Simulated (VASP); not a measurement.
# V in VASP: single point with PBEsol

Aim: the single point of V with PBEsol.

All numbers are computed with VASP 6.6.1; they aren't measurements. Logs are shortened: lines on timing, memory, paths and dates and some standing lists are left out, and cuts for length are marked.

**1. Starting point**

The cell holds a slab with vacuum, 1 atom: a = 3.216 Å, b = 3.216 Å, c = 14.000 Å, α = 90.00°, β = 90.00°, γ = 90.00°.

The cell was built by a generator and needn't be a form met in nature.

**2. Single point, PBEsol, collinear spin, typed start**

File INCAR:

```
SYSTEM = V
ALGO     = Normal         ! electronic algorithm
EDIFF    = 1E-6           ! SCF threshold, eV
ENCUT    = 520            ! plane-wave cutoff, eV
GGA      = PS             ! functional
ISIF     = 2              ! what is computed and relaxed
ISMEAR   = -1             ! smearing method
ISPIN    = 2              ! spin polarisation
LASPH    = .TRUE.         ! aspherical terms in the spheres
LCHARG   = .FALSE.        ! write CHGCAR
LMAXMIX  = 4              ! l up to which the mixer works
LORBIT   = 11             ! projections on sites
LREAL    = .FALSE.        ! projectors in reciprocal space
LWAVE    = .FALSE.        ! write WAVECAR
MAGMOM   = 1.5            ! initial moments
NBANDS   = 16             ! bands
NELM     = 150            ! most SCF steps
PREC     = Accurate       ! precision mode
SIGMA    = 0.1            ! smearing width, eV
```

File KPOINTS:

```
k-points
0
G
  7 7 1
  0 0 0
```

File POSCAR:

```
V
1.0
    3.2160000000      0.0000000000      0.0000000000
    0.0000000000      3.2160000000      0.0000000000
    0.0000000000      0.0000000000     14.0000000000
V
1
Direct
    0.0000000000      0.0000000000      0.5000000000
```

Potentials or basis: VASP PAW PBE potentials, release 64 (V_sv).

The run is started by

```
$ cat potpaw_PBE.64/V_sv/POTCAR > POTCAR
$ mpirun -np 1 vasp_std > vasp.out
```

OUTCAR:

```text
SYSTEM = V
   EDIFF = 1E-6
   ENCUT = 520
   GGA = PS
   ISIF = 2
   ISMEAR = -1
   ISPIN = 2
   LASPH = .TRUE.
   LORBIT = 11
   LREAL = .FALSE.
   NELM = 150
   PREC = Accurate

 ion  position               nearest neighbor table
   1  0.000  0.000  0.500-

  LATTYP: Found a simple tetragonal cell.
 ALAT       =     3.2160000000
 C/A-ratio  =     4.3532338308

  Lattice vectors:

 A1 = (   3.2160000000,   0.0000000000,   0.0000000000)
 A2 = (   0.0000000000,   3.2160000000,   0.0000000000)
 A3 = (   0.0000000000,   0.0000000000,  14.0000000000)

Analysis of symmetry for initial positions (statically):
=====================================================================
 Subroutine PRICEL returns:
 Original cell was already a primitive cell.

 Routine SETGRP: Setting up the symmetry group for a
 simple tetragonal supercell.

 Subroutine GETGRP returns: Found 16 space group operations
 (whereof 16 operations were pure point group operations)
 out of a pool of 16 trial point group operations.

The static configuration has the point symmetry D_4h.

Analysis of symmetry for dynamics (positions and initial velocities):
=====================================================================
 Subroutine PRICEL returns:
 Original cell was already a primitive cell.

 Routine SETGRP: Setting up the symmetry group for a
 simple tetragonal supercell.

 Subroutine GETGRP returns: Found 16 space group operations
 (whereof 16 operations were pure point group operations)
 out of a pool of 16 trial point group operations.

The dynamic configuration has the point symmetry D_4h.

Analysis of structural, dynamic, and magnetic symmetry:
=====================================================================
 Subroutine PRICEL returns:
 Original cell was already a primitive cell.

 Routine SETGRP: Setting up the symmetry group for a
 simple tetragonal supercell.

 Subroutine GETGRP returns: Found 16 space group operations
 (whereof 16 operations were pure point group operations)
 out of a pool of 16 trial point group operations.

The overall configuration has the point symmetry D_4h.

 Subroutine INISYM returns: Found 16 space group operations
 (whereof 16 operations are pure point group operations),
 and found     1 'primitive' translations

----------------------------------------------------------------------------------------

                                     Primitive cell

  volume of cell :     144.7972

  direct lattice vectors                    reciprocal lattice vectors
     3.216000000  0.000000000  0.000000000     0.310945274  0.000000000  0.000000000
     0.000000000  3.216000000  0.000000000     0.000000000  0.310945274  0.000000000
     0.000000000  0.000000000 14.000000000     0.000000000  0.000000000  0.071428571

  length of vectors
     3.216000000  3.216000000 14.000000000     0.310945274  0.310945274  0.071428571

  position of ions in fractional coordinates (direct lattice)
     0.000000000  0.000000000  0.500000000

  ion indices of the primitive-cell ions
   primitive index   ion index
                 1           1

----------------------------------------------------------------------------------------

 KPOINTS: k-points

Automatic generation of k-mesh.
 Grid dimensions read from file:
 generate k-points for:    7    7    1

 Generating k-lattice:

  Cartesian coordinates                     Fractional coordinates (reciprocal lattice)
     0.044420753  0.000000000  0.000000000     0.142857143  0.000000000  0.000000000
     0.000000000  0.044420753  0.000000000     0.000000000  0.142857143  0.000000000
     0.000000000  0.000000000  0.071428571     0.000000000  0.000000000  1.000000000

  Length of vectors
     0.044420753  0.044420753  0.071428571

  Shift w.r.t. Gamma in fractional coordinates (k-lattice)
     0.000000000  0.000000000  0.000000000

 Subroutine IBZKPT returns following result:
 ===========================================

 Found     10 irreducible k-points:

 Following reciprocal coordinates:
            Coordinates               Weight
  0.000000  0.000000  0.000000      1.000000
  0.142857  0.000000  0.000000      4.000000
  0.285714  0.000000  0.000000      4.000000
  0.428571  0.000000  0.000000      4.000000
  0.142857  0.142857  0.000000      4.000000
  0.285714  0.142857  0.000000      8.000000
  0.428571  0.142857  0.000000      8.000000
  0.285714  0.285714  0.000000      4.000000
  0.428571  0.285714  0.000000      8.000000
  0.428571  0.428571  0.000000      4.000000
   k-points           NKPTS =     10   k-points in BZ     NKDIM =     10   number of bands    NBANDS=     16
   number of dos      NEDOS =    301   number of ions     NIONS =      1
   total plane-waves  NPLWV =  62208
   dimension x,y,z NGX =    24 NGY =   24 NGZ =  108
   dimension x,y,z NGXF=    48 NGYF=   48 NGZF=  216
   ions per type =               1
   NGX,Y,Z   is equivalent  to a cutoff of  12.41, 12.41, 12.82 a.u.
   NGXF,Y,Z  is equivalent  to a cutoff of  24.81, 24.81, 25.65 a.u.
 SYSTEM =  V
   PREC   = accura    normal or accurate (medium, high low for compatibility)
   ISTART =      0    job   : 0-new  1-cont  2-samecut
   ICHARG =      2    charge: 1-file 2-atom 10-const
   ISPIN  =      2    spin polarized calculation?
   LNONCOLLINEAR =      F non collinear calculations
   LSORBIT =      F    spin-orbit coupling
   LASPH  =      T    aspherical Exc in radial PAW
   ENCUT  =  520.0 eV  38.22 Ry    6.18 a.u.   5.98  5.98 26.03*2*pi/ulx,y,z
   NELM   =    150;   NELMIN=  2; NELMDL= -5     # of ELM steps
   EDIFF  = 0.1E-05   stopping-criterion for ELM
   LREAL  =      F    real-space projection
   EDIFFG = 0.1E-04   stopping-criterion for IOM
   NSW    =      0    number of steps for IOM
   IBRION =     -1    ionic relax: 0-MD 1-quasi-New 2-CG
   NFREE  =      0    steps in history (QN), initial steepest desc. (CG)
   ISIF   =      2    stress and relaxation
   ISYM   =      2    0-nonsym 1-usesym 2-fastsym
   POTIM  = 0.5000    time-step for ionic-motion
   TEBEG  =    0.0;   TEEND  =   0.0 temperature during run
   PSTRESS=    0.0 pullay stress
   NELECT =      13.0000    total number of electrons
   NUPDOWN=      -1.0000    fix difference up-down
   EMIN   =  10.00;   EMAX   =-10.00  energy-range for DOS
   EFERMI =   0.00;   METHOD = LEGACY
   ISMEAR =    -1;   SIGMA  =   0.10  broadening in eV -4-tet -1-fermi 0-gaus
   EFERMI_NEDOS =   21; number of points for ismear=-14 and -15
   IALGO  =     38    algorithm
   IMIX   =      4    mixing-type and parameters
     AMIX     =   0.40;   BMIX     =  1.00
     AMIX_MAG =   1.60;   BMIX_MAG =  1.00
  volume/ion in A,a.u.               =     144.80       977.14
  Fermi-wavevector in a.u.,A,eV,Ry     =   0.733054  1.385271  7.311336  0.537368
  Thomas-Fermi vector in A             =   1.825668
   LORBIT       =     11    0 simple, 1 ext, 2 COOP (PROOUT), +10 PAW based schemes
   GGA     = PS    functional components
   LHFCALC =     F    Hartree Fock is set to
   AEXX    =    0.0000 exact exchange contribution
   IVDW    =     0    specifies the selected vdW correction
   LEPSILON=     F    determine dielectric tensor
   LRPA    =     F    only Hartree local field effects (RPA)
 spin polarized calculation
  energy-cutoff  :      520.00
  volume of cell :      144.80
 maximum number of plane-waves:      3932
 NGX is ok and might be reduce to    24
   NGX = 11   NGY = 11   NGZ = 53

 number of electron      12.9999998 magnetization       4.0928087

 Free energy of the ion-electron system (eV)
  ---------------------------------------------------
  ext. energy  EPLUGINS =         0.00000000
  ---------------------------------------------------
  free energy    TOTEN  =        -5.74640696 eV

  energy without entropy =       -5.63870526  energy(sigma->0) =       -5.69255611

 E-fermi :  -2.5493     XC(G=0):  -2.7897

 val. band max:       -2.5622645962   @ k =   0.2857   0.1429   0.0000
 cond. band min:      -2.5367526908   @ k =   0.2857   0.1429   0.0000
 fundamental gap:      0.0255119054
 Fermi energy:        -2.5493155473

 spin component 1

 k-point     1 :       0.0000    0.0000    0.0000
  band No.  band energies     occupation
      1     -67.2474      1.00000
      2     -41.2505      1.00000
      3     -41.2505      1.00000
      4     -41.1436      1.00000
      5      -6.4593      1.00000
      6      -4.0774      1.00000
[... 8 lines left out ...]
     15       5.7191      0.00000
     16       6.2732      0.00000
[... 153 lines left out ...]
 k-point    10 :       0.4286    0.4286    0.0000
  band No.  band energies     occupation
      1     -67.2361      1.00000
      2     -41.3145      1.00000
      3     -41.3143      1.00000
      4     -41.1308      1.00000
      5      -4.1044      1.00000
      6      -3.1943      0.99842
[... 8 lines left out ...]
     15       5.6078      0.00000
     16       6.3453      0.00000
 Fermi energy:        -2.5493155473

 spin component 2

 k-point     1 :       0.0000    0.0000    0.0000
  band No.  band energies     occupation
      1     -64.2885      1.00000
      2     -38.3623      1.00000
      3     -38.3623      1.00000
      4     -38.0690      1.00000
      5      -4.7496      1.00000
      6      -1.3337      0.00001
[... 8 lines left out ...]
     15       6.2333      0.00000
     16       6.9598      0.00000
[... 153 lines left out ...]
 k-point    10 :       0.4286    0.4286    0.0000
  band No.  band energies     occupation
      1     -64.2766      1.00000
      2     -38.4297      1.00000
      3     -38.4295      1.00000
      4     -38.0551      1.00000
      5      -1.9450      0.00237
      6      -0.5245      0.00000
[... 8 lines left out ...]
     15       6.6915      0.00000
     16       7.0680      0.00000

------------------------ aborting loop because EDIFF is reached ----------------------------------------

  FORCE on cell =-STRESS in cart. coord.  units (eV):
  Direction    XX          YY          ZZ          XY          YZ          ZX
  --------------------------------------------------------------------------------------
  -------------------------------------------------------------------------------------
  Total       -2.5339852     -2.5339852     -0.0044234     -0.0000000     -0.0000000      0.0000000
  in kB      -28.0384850    -28.0384850     -0.0489449     -0.0000000     -0.0000000      0.0000000
  external PRESSURE =     -18.7086383 kB  Pullay stress =       0.0000000 kB

 VOLUME and BASIS-vectors are now :
 -----------------------------------------------------------------------------
  energy-cutoff  :      520.00
  volume of cell :      144.80
      direct lattice vectors                 reciprocal lattice vectors
     3.216000000  0.000000000  0.000000000     0.310945274  0.000000000  0.000000000
     0.000000000  3.216000000  0.000000000     0.000000000  0.310945274  0.000000000
     0.000000000  0.000000000 14.000000000     0.000000000  0.000000000  0.071428571

 POSITION                                       TOTAL-FORCE (eV/Angst)
 -----------------------------------------------------------------------------------
      0.00000      0.00000      7.00000         0.000000      0.000000      0.000000
 -----------------------------------------------------------------------------------
    total drift:                                0.000000     -0.000000      0.000000

  FREE ENERGIE OF THE ION-ELECTRON SYSTEM (eV)
  ---------------------------------------------------
  free  energy   TOTEN  =        -5.7464069609 eV

  energy  without entropy=       -5.6387052570  energy(sigma->0) =       -5.69255611

 total charge

# of ion       s       p       d       tot
------------------------------------------
    1        2.230   6.011   3.021  11.262

 magnetization (x)

# of ion       s       p       d       tot
------------------------------------------
    1        0.076   0.042   2.981   3.099
```

Run time: 34 s. Hardware: 1 thread of Intel Xeon 6975P-C (Granite Rapids), shared host; peak memory 0.28 GiB.

What came out:

| Property | Result |
| --- | --- |
| Free energy | -5.7464 eV |
| Band gap on the k mesh | none (metal or under the smearing width) |
| Net moment | 4.09 μB per cell |
| Site moments | V +3.10 μB |
| Valence electrons inside the program's atomic spheres | V 11.26 |

Levels at points of the mesh, in eV from the Fermi level:
Spin up:
| k point | band 6 | band 7 | band 8 | band 9 | band 10 | band 11 |
| --- | --- | --- | --- | --- | --- | --- |
| (0.00, 0.00, 0.00) | -1.53 | -0.71 | 0.20 | 0.20 | 0.45 | 0.48 |
Spin down:
```
           k point  band 2  band 3  band 4  band 5  band 6  band 7
(0.00, 0.00, 0.00)  -35.81  -35.81  -35.52   -2.20    1.22    1.73
```

Caveat: the PAW data sets were made with another functional, which shifts forces and pressure a little.
